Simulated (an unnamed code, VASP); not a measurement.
# Cross-check of Ru4Se (Se/Ru(0001)) between VASP and the unnamed code, part 2 of 2

One calculation is typed for both programs; each brings its own data sets. How far apart do they land? Of the first pair: The structure shown is the start of the unnamed-code relaxation below; VASP solves that cell, so the two are compared at the walk's first step.

VASP 6.6.1 and the unnamed code.

So far: Starting point; the unnamed code: relaxation, PBE; VASP: single point, PBE, start cell, pair 1.

## Step 4: Differences

Known differences besides the potentials themselves: the data sets hold 80 valence electrons in the unnamed code (on its default PAW (the set named soft_2) files) and 62 in VASP; the cutoff is 420 eV in the unnamed code and 400 eV in VASP. Total energies have different zeros and are not compared.

Forces (eV/Å; atoms numbered as in POSCAR):

```csv
atom,"unnamed code x, y, z","VASP x, y, z"
Ru1,"0.000, 0.000, 0.539","0.000, 0.000, 0.532"
Ru2,"0.000, 0.000, -0.584","0.000, 0.000, -0.583"
Ru3,"0.000, 0.000, -0.262","0.000, 0.000, -0.265"
Ru4,"0.000, 0.000, 0.737","0.000, 0.000, 0.732"
Se5,"0.000, 0.000, -0.431","0.000, 0.000, -0.417"
```

The forces differ by 4.2 meV/Å r.m.s., which is 1.4 % of the r.m.s. force of 0.306 eV/Å (both taken over all components). Where the cell holds vacuum, a pressure given here is an average over it and none of the material.

## Step 5: unnamed code: relaxation, PBE

This run makes the geometry at which the two programs are then compared.

The structure compared here is the end of the unnamed-code relaxation.

This is the run of step 2 again, met here at its other cell.

## Step 6: VASP: single point, PBE, relaxed atoms in a fixed cell, pair 2

The same cell, functional, mesh and smearing now go to VASP, with its own data sets.

The input, INCAR:

```
SYSTEM = Ru4Se
PREC = Accurate
ENCUT = 400
EDIFF = 1E-06
NELM = 120
ISMEAR = -1
SIGMA = 0.1
LREAL = .FALSE.
ALGO = Normal
GGA = PE
NBANDS = 38
LASPH = .TRUE.
LORBIT = 11
LWAVE = .FALSE.
LCHARG = .FALSE.
ISIF = 2
LDIPOL = .TRUE.
IDIPOL = 3
DIPOL = 0.5 0.5 0.499
LVHAR = .TRUE.
GGA_COMPAT = .FALSE.
NELMDL = -8
KPAR = 4
```

The input, POSCAR:

```
Ru4Se
1.0
    2.7000000000      0.0000000000      0.0000000000
    1.3500000000      2.3382685902      0.0000000000
    0.0000000000      0.0000000000     26.6344171137
Ru Se
4 1
Direct
    0.6666666666      0.6666666666      0.3379086526
    1.0000000000      1.0000000000      0.4181957485
    0.6666666666      0.6666666666      0.4988105024
    1.0000000000      1.0000000000      0.5801126799
    0.3333333333      0.3333333333      0.6580225842
```

The input, KPOINTS:

```
Automatic mesh
0
Gamma
12 12 1
0 0 0
```

The projector-augmented-wave data sets are Ru_pv and Se (PBE family, release 64).

The run is started by

```console
$ mpirun -np 4 vasp_std
```

Numbers of over 12 decimals in the logs are rounded to 6 here.

The log of the run:

```text
[... set-up lines as in an earlier step ...]
 entering main loop
       N       E                     dE             d eps       ncg     rms          rms(c)
DAV:   1     0.489261797008E+03    0.48926E+03   -0.34971E+04  1956   0.126E+03
DAV:   2    -0.225563517343E+02   -0.51182E+03   -0.49135E+03  1596   0.389E+02
DAV:   3    -0.407791000977E+02   -0.18223E+02   -0.17313E+02  1770   0.671E+01
DAV:   4    -0.413849440982E+02   -0.60584E+00   -0.59949E+00  1738   0.101E+01
[...]
DAV:  33    -0.386045382539E+02   -0.55219E-05   -0.63892E-07  1032   0.366E-03    0.715E-04
DAV:  34    -0.386045403805E+02   -0.21266E-05   -0.13175E-07   858   0.147E-03    0.539E-04
DAV:  35    -0.386045412150E+02   -0.83457E-06   -0.57933E-08   800   0.827E-04
   1 F= -.38604541E+02 E0= -.38527626E+02  d E =-.153830E+00
```

From OUTCAR (step 6):

```text
  Total        5.7005983      5.7005983     -1.5518855     -0.0000000      0.0000000      0.0000000
  in kB       54.3162360     54.3162360    -14.7866197     -0.0000000      0.0000000      0.0000000
  external PRESSURE =      31.2819508 kB  Pullay stress =       0.0000000 kB

 POSITION                                       TOTAL-FORCE (eV/Angst)
 -----------------------------------------------------------------------------------
      2.70000      1.55885      9.00000         0.000000      0.000000      0.582655
      0.00000      0.00000     11.13840        -0.000000      0.000000     -0.588606
      2.70000      1.55885     13.28553        -0.000000     -0.000000      0.003893
      0.00000      0.00000     15.45096         0.000000      0.000000     -0.024775
      1.35000      0.77942     17.52605         0.000000      0.000000      0.026834
 -----------------------------------------------------------------------------------
    total drift:                                0.000000      0.000000     -0.001507

  FREE ENERGIE OF THE ION-ELECTRON SYSTEM (eV)
  ---------------------------------------------------
  free  energy   TOTEN  =       -38.6045412150 eV

  energy  without entropy=      -38.4507107816  energy(sigma->0) =      -38.52762600

[... 2 parts as in an earlier step ...]

[... 1 further part left out ...]
[key lines of the parts left out:]
E-fermi :   2.4729
```

## Step 7: Differences

What differs besides the data sets and the points named for the pairs above, as far as they apply: the data sets hold 80 valence electrons in the unnamed code (on its default PAW (the set named soft_2) files) and 62 in VASP. Total energies have different zeros and are not compared.

Compared:

```csv
quantity,unnamed code,VASP,difference
"work function, lower of the two faces (eV)",3.74,3.74,0.00
"work function, higher of the two faces (eV)",5.05,5.05,0.00
```

Forces (eV/Å; atoms numbered as in POSCAR):

| atom | unnamed code x, y, z | VASP x, y, z |
| --- | --- | --- |
| Ru1 | 0.000, 0.000, 0.590 | 0.000, 0.000, 0.583 |
| Ru2 | 0.000, 0.000, -0.589 | 0.000, 0.000, -0.589 |
| Ru3 | 0.000, 0.000, -0.001 | 0.000, 0.000, 0.004 |
| Ru4 | 0.000, 0.000, 0.000 | 0.000, 0.000, -0.025 |
| Se5 | 0.000, 0.000, 0.000 | 0.000, 0.000, 0.027 |

The forces differ by 9.6 meV/Å r.m.s., which is 4.5 % of the r.m.s. force of 0.214 eV/Å (both taken over all components). Where the cell holds vacuum, a pressure given here is an average over it and none of the material.

## Step 8: unnamed code: relaxation, PBE

This run makes the geometry at which the two programs are then compared. This pair takes another composition, Ru8Se, with 18 atoms.

The structure compared here is the end of the unnamed-code relaxation.

The input, input.yaml:

```yaml
crystal:
  lattice:
    - [5.4, 0.0, 0.0]
    - [2.7, 4.6765371804, 0.0]
    - [0.0, 0.0, 26.6344171137]
  atoms:
    - { symbol: Ru, position: [0.3333333333, 0.3333333333, 0.3379086526] }
    - { symbol: Ru, position: [0.0, 0.0, 0.4181957485] }
    - { symbol: Ru, position: [0.3333333333, 0.3333333333, 0.4992108029] }
    - { symbol: Ru, position: [0.0, 0.0, 0.5774974233] }
    - { symbol: Ru, position: [0.3333333333, 0.8333333333, 0.3379086526] }
    - { symbol: Ru, position: [0.0, 0.5, 0.4181957485] }
    - { symbol: Ru, position: [0.3333333333, 0.8333333333, 0.4992108029] }
    - { symbol: Ru, position: [0.0, 0.5, 0.5774974233] }
    - { symbol: Ru, position: [0.8333333333, 0.3333333333, 0.3379086526] }
    - { symbol: Ru, position: [0.5, 0.0, 0.4181957485] }
    - { symbol: Ru, position: [0.8333333333, 0.3333333333, 0.4992108029] }
    - { symbol: Ru, position: [0.5, 0.0, 0.5774974233] }
    - { symbol: Ru, position: [0.8333333333, 0.8333333333, 0.3379086526] }
    - { symbol: Ru, position: [0.5, 0.5, 0.4181957485] }
    - { symbol: Ru, position: [0.8333333333, 0.8333333333, 0.4992108029] }
    - { symbol: Ru, position: [0.5, 0.5, 0.5774974233] }
    - { symbol: Se, position: [0.1666666667, 0.1666666667, 0.6620913474] }
    - { symbol: Se, position: [0.6666666667, 0.1666666667, 0.6620913474] }
kpoints:
  mp_grid: { grid: [6, 6, 1] }
hamiltonian:
  xc: pbe
scf:
  occupations: { method: fermi_dirac, width: 0.1 }
  convergence: { dr2_threshold: 1.0e-08 }
efield:
  axis: 3
  dipole_correction: true
  ramp_position: 0.97
  ramp_width: 0.06
relax:
  f_tol: 0.02
  max_steps: 60
  constraints: [{ sites: [0, 1, 4, 5, 8, 9, 12, 13] }]
output:
  dos: { projected: true, e_range: [-8, 4] }
  write_potential: true
  write_density: true
  volumetric_format: npy
  elf: true
```

The run is started by

```console
$ dft run input.yaml --threads 4 --pin off --max-ram 16384MiB --backend cpu --events-out ev --progress --plain --runs-dir out
```

The log of the run:

```text
[...]
Crystal: 18 atoms, lattice volume = 672.607 Å³
Basis set: ecut = 420 eV, 13055 PW (Γ), exchange–correlation on 80×80×360 points (8 copies of the dense FFT grid, shifted against one another)
Bands: 173, of which v1, the nominal top of the filled ones, is band 144 counted from 1 (143 counted from 0)
Symmetry: 4 space group operations
[...]
k-points: 13 of 36 (time reversal used)
[...]
- { symbol: Ru, position: [0.333333, 0.833333, 0.337909] }
    - { symbol: Ru, position: [-8.326672684688674e-17, 0.500000, 0.4181957485] }
    - { symbol: Ru, position: [0.332359, 0.835282, 0.498180] }
    - { symbol: Ru, position: [0.000983801, 0.498032, 0.577808] }
[...]
- { symbol: Ru, position: [0.833333, 0.833333, 0.337909] }
    - { symbol: Ru, position: [0.500000, 0.500000, 0.4181957485] }
    - { symbol: Ru, position: [0.832359, 0.835282, 0.498180] }
    - { symbol: Ru, position: [0.500984, 0.498032, 0.577808] }
    - { symbol: Se, position: [0.150118, 0.199764, 0.653605] }
    - { symbol: Se, position: [0.650118, 0.199764, 0.653605] }
```

It took 4.6 min on 4 threads of Arm Neoverse V1, shared host; peak memory 3.2 GiB.

## Step 9: VASP: single point, PBE, relaxed atoms in a fixed cell, pair 3

The same cell, functional, mesh and smearing now go to VASP, with its own data sets.

INCAR, as its differences from that of step 6:

```diff
@@ -1,2 +1,2 @@
-SYSTEM = Ru4Se
+SYSTEM = Ru8Se
 PREC = Accurate
@@ -10,3 +10,3 @@
 GGA = PE
-NBANDS = 38
+NBANDS = 146
 LASPH = .TRUE.
@@ -18,3 +18,3 @@
 IDIPOL = 3
-DIPOL = 0.5 0.5 0.499
+DIPOL = 0.5 0.5 0.479
 LVHAR = .TRUE.
```

The input, POSCAR:

```
Ru8Se
1.0
    5.4000000000      0.0000000000      0.0000000000
    2.7000000000      4.6765371804      0.0000000000
    0.0000000000      0.0000000000     26.6344171137
Ru Se
16 2
Direct
    0.3333333334      0.3333333333      0.3379086526
    0.0000000001      0.0000000000      0.4181957485
    0.3329718215      0.3340563571      0.4994312806
    0.0002912943      0.9994174115      0.5789444047
    0.3333333334      0.8333333333      0.3379086526
    0.0000000001      0.5000000000      0.4181957485
    0.3323591125      0.8352817751      0.4981795636
    0.0009838009      0.4980323983      0.5778081570
    0.8333333334      0.3333333333      0.3379086526
    0.5000000000      0.0000000000      0.4181957485
    0.8329718215      0.3340563571      0.4994312806
    0.5002912943      0.9994174115      0.5789444047
    0.8333333334      0.8333333333      0.3379086526
    0.5000000000      0.5000000000      0.4181957485
    0.8323591125      0.8352817751      0.4981795636
    0.5009838009      0.4980323983      0.5778081570
    0.1501179541      0.1997640919      0.6536053442
    0.6501179541      0.1997640919      0.6536053442
```

The input, KPOINTS:

```
Automatic mesh
0
Gamma
6 6 1
0 0 0
```

The run is started by

```console
$ mpirun -np 4 vasp_std
```

The log of the run:

```text
[banner, memory and clock lines left out]
running    4 mpi-ranks, on    1 nodes
[...]
|                                                                             |
|               ----> ADVICE to this user running VASP <----                  |
|                                                                             |
|     You have a (more or less) 'large supercell' and for larger cells it     |
|     might be more efficient to use real-space projection operators.         |
|     Therefore, try LREAL= Auto in the INCAR file.                           |
|     Mind: For very accurate calculation, you might also keep the            |
|     reciprocal projection scheme (i.e. LREAL=.FALSE.).                      |
|                                                                             |

 LDA part: xc-table for (Slater+PW92), standard interpolation
 POSCAR, INCAR and KPOINTS ok, starting setup
[...]
entering main loop
       N       E                     dE             d eps       ncg     rms          rms(c)
DAV:   1     0.203782430579E+04    0.20378E+04   -0.13170E+05  5036   0.124E+03
DAV:   2    -0.790895060863E+02   -0.21169E+04   -0.20255E+04  4204   0.402E+02
DAV:   3    -0.158000630497E+03   -0.78911E+02   -0.74293E+02  4502   0.709E+01
DAV:   4    -0.160570895108E+03   -0.25703E+01   -0.25367E+01  4432   0.108E+01
[...]
DAV:  36    -0.149926957974E+03   -0.13379E-05   -0.36217E-08  2242   0.414E-04    0.211E-04
DAV:  37    -0.149926958992E+03   -0.10182E-05   -0.32236E-08  2304   0.264E-04    0.131E-04
DAV:  38    -0.149926959378E+03   -0.38626E-06   -0.15502E-08  2260   0.173E-04
   1 F= -.14992696E+03 E0= -.14963065E+03  d E =-.592614E+00
```

Parts of OUTCAR (step 9):

```text
  Total        4.4145565     -2.0557043     -5.4429575      0.0000000     -0.0514570      0.0000000
  in kB       10.5156547     -4.8967719    -12.9653479      0.0000000     -0.1225726      0.0000000
  external PRESSURE =      -2.4488217 kB  Pullay stress =       0.0000000 kB

 POSITION                                       TOTAL-FORCE (eV/Angst)
 -----------------------------------------------------------------------------------
      2.70000      1.55885      9.00000        -0.000000     -0.015786      0.515474
      0.00000      0.00000     11.13840         0.000000      0.024937     -0.593441
      2.70000      1.56223     13.30206        -0.000000      0.009830     -0.002235
      2.70000      4.67381     15.41985         0.000000     -0.005799      0.008936
      4.05000      3.89711      9.00000         0.000000      0.015057      0.454373
      1.35000      2.33827     11.13840         0.000000     -0.025961     -0.389684
      4.05000      3.90623     13.26872         0.000000     -0.005176     -0.005778
      1.35000      2.32907     15.38958         0.000000      0.016172     -0.005141
      5.40000      1.55885      9.00000        -0.000000     -0.015786      0.515474
      2.70000      0.00000     11.13840         0.000000      0.024937     -0.593441
      5.40000      1.56223     13.30206        -0.000000      0.009830     -0.002235
      5.40000      4.67381     15.41985         0.000000     -0.005799      0.008936
      6.75000      3.89711      9.00000         0.000000      0.015057      0.454373
      4.05000      2.33827     11.13840         0.000000     -0.025961     -0.389684
[...]
-----------------------------------------------------------------------------------
    total drift:                               -0.000004     -0.000406     -0.002600

  FREE ENERGIE OF THE ION-ELECTRON SYSTEM (eV)
  ---------------------------------------------------
  free  energy   TOTEN  =      -149.9269593783 eV

  energy  without entropy=     -149.3343448804  energy(sigma->0) =     -149.63065213

[... 3 further parts left out ...]
[key lines of the parts left out:]
E-fermi :   1.5893
```

## Step 10: Side by side

What differs besides the data sets and the points named for the pairs above, as far as they apply: the data sets hold 288 valence electrons in the unnamed code (on its default PAW (the set named soft_2) files) and 236 in VASP. Total energies have different zeros and are not compared.

Compared:

```
                                   quantity  unnamed  VASP  difference
 work function, lower of the two faces (eV)    4.43  4.43        0.00
work function, higher of the two faces (eV)    5.04  5.04        0.00
```

Forces on 10 of the 18 atoms, those with the largest forces and the largest differences (eV/Å; atoms numbered as in POSCAR):

```
atom        unnamed x, y, z           VASP x, y, z
 Ru1   0.000, -0.015, 0.523   0.000, -0.016, 0.515
 Ru2   0.000, 0.024, -0.593   0.000, 0.025, -0.593
 Ru5    0.000, 0.015, 0.462    0.000, 0.015, 0.454
 Ru8   0.000, 0.003, -0.002   0.000, 0.016, -0.005
 Ru9   0.000, -0.015, 0.523   0.000, -0.016, 0.515
Ru10   0.000, 0.024, -0.593   0.000, 0.025, -0.593
Ru13    0.000, 0.015, 0.462    0.000, 0.015, 0.454
Ru14  0.000, -0.025, -0.390  0.000, -0.026, -0.390
Se17  0.000, -0.012, -0.007   0.000, -0.013, 0.017
Se18  0.000, -0.012, -0.007   0.000, -0.013, 0.017
```

The forces differ by 6.6 meV/Å r.m.s., which is 3.5 % of the r.m.s. force of 0.190 eV/Å (both taken over all components). Where the cell holds vacuum, a pressure given here is an average over it and none of the material.

## Step 11: Summary of results

| Quantity | Value |
| --- | --- |
| r.m.s. force difference (single point, PBE, start cell, pair 1) | 1.4 % of the r.m.s. force |
| r.m.s. force difference (single point, PBE, relaxed atoms in a fixed cell, pair 2) | 4.5 % of the r.m.s. force |
| r.m.s. force difference (single point, PBE, relaxed atoms in a fixed cell, pair 3) | 6.6 meV/Å |

What this shows: The r.m.s. force difference is 4.5 % of the r.m.s. force (single point, PBE, relaxed atoms in a fixed cell, pair 2), beyond the 3 % picked in this series as the mark of a large difference. The data sets hold unlike numbers of valence electrons (80 in the unnamed code and 62 in VASP and 288 in the unnamed code and 236 in VASP), so part of the differences may come from the potentials. 1 further pair of this series is not shown here. Such differences can come from data sets, numerical settings and the points named under the comparisons, not from the functional's error against experiment.

[Lines on the potential files, build, host, timing and source positions are cut from VASP's logs without a mark.]

[Logs are printed without paths, hosts, clocks, repeated set-up lines and the standing remarks that a program may print on its own settings, such as how far it seeks lower states.]

[Hosts, paths, dates, database ids (printed as entryN), source tags and the programs' standing remarks are cut or masked in the printed files.]

[VASP runs that did not converge can be left out without a line of their own.]
